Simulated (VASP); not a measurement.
Given:

```
Te
1.0
    2.27782    -3.92567     0.00000
    2.27782     3.92567     0.00000
    0.00000     0.00000     5.97517
Te
3
Direct
  0.99954   0.26543   0.66698
  0.73503   0.73503   0.00000
  0.26543   0.99954   0.33302
```

Level of theory: PBE GGA, VASP's PBE PAW potentials (set 64) (plane waves; VASP). Settings: 480 eV cut-off, 6×6×4 Γ-centred mesh, Gaussian smearing of 0.050 eV, potentials Te.

Task: Predict the energy per atom (σ→0).

Result: 
```json
{
  "energy per atom (σ→0)": "-3.142 eV/atom"
}
```

The compound is Te in the trig structure. This cell was strained or had an atom moved on purpose. Symmetry was kept, so distortions that lower it aren't found.
